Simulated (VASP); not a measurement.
OSZICAR of a VASP run on Yb (relaxed from the bcc structure, space group Im-3m):

### OSZICAR
```
       N       E                     dE             d eps       ncg     rms          rms(c)
DAV:   1    -0.300782934008E+02   -0.30078E+02   -0.42008E+03   960   0.753E+02
DAV:   2    -0.335314534418E+02   -0.34532E+01   -0.34000E+01  1064   0.451E+01
DAV:   3    -0.335561472034E+02   -0.24694E-01   -0.24701E-01  1256   0.443E+00
DAV:   4    -0.335561989796E+02   -0.51776E-04   -0.51777E-04  1200   0.161E-01
DAV:   5    -0.335561990397E+02   -0.60131E-07   -0.60081E-07  1288   0.513E-03    0.947E+00
DAV:   6    -0.333209816138E+02    0.23522E+00   -0.34493E-01   904   0.537E+00    0.525E+00
DAV:   7    -0.335154387110E+02   -0.19446E+00   -0.72368E-02   912   0.323E+00    0.427E-01
DAV:   8    -0.333251434590E+02    0.19030E+00   -0.53109E-02   896   0.245E+00    0.777E-02
DAV:   9    -0.334561281119E+02   -0.13098E+00   -0.75256E-02   936   0.183E+00    0.270E-01
DAV:  10    -0.334602695016E+02   -0.41414E-02   -0.81365E-04  1112   0.272E-01    0.210E-01
DAV:  11    -0.334533727961E+02    0.68967E-02   -0.91169E-04   896   0.236E-01    0.267E-01
DAV:  12    -0.334534260603E+02   -0.53264E-04   -0.11245E-04  1160   0.114E-01    0.200E-01
DAV:  13    -0.334523977173E+02    0.10283E-02   -0.10001E-03   896   0.230E-01    0.191E-01
DAV:  14    -0.334523754249E+02    0.22292E-04   -0.10318E-05  1320   0.269E-02    0.171E-01
DAV:  15    -0.334524146520E+02   -0.39227E-04   -0.60519E-06   992   0.209E-02    0.136E-01
DAV:  16    -0.334524287564E+02   -0.14104E-04   -0.15729E-05   936   0.381E-02    0.661E-02
DAV:  17    -0.334524153968E+02    0.13360E-04   -0.96509E-06   896   0.374E-02    0.312E-02
DAV:  18    -0.334524172834E+02   -0.18866E-05   -0.12518E-06   952   0.103E-02    0.273E-02
DAV:  19    -0.334524171066E+02    0.17678E-06   -0.30412E-06   896   0.227E-02
   1 F= -.33452417E+02 E0= -.33452520E+02  d E =-.334524E+02
```

Task: Which electronic solver shows in the log?

Result: It is blocked Davidson (ALGO = Normal, or the opening steps of other solvers). The INCAR had ALGO = Normal.

Task: Can the final energy be trusted as converged?

Result: The calculation finished and met its thresholds. It stopped with EDIFF = 1E-6, NELM = 100, NSW = 60 and EDIFFG = -0.01 after 1 ionic step (r2SCAN meta-GGA, plane waves, VASP's PBE PAW potentials (set 64)). The 4f electrons are frozen in the core of the lanthanide potential, so the 4f levels are missing from the bands. Yb is treated as divalent here, with a filled 4f shell that carries no moment.

The structure was generated: Yb was put into the bcc type (Im-3m), which need not be its known phase. It was relaxed first, which changed the volume by -7 %. The start is the result of an earlier pass.
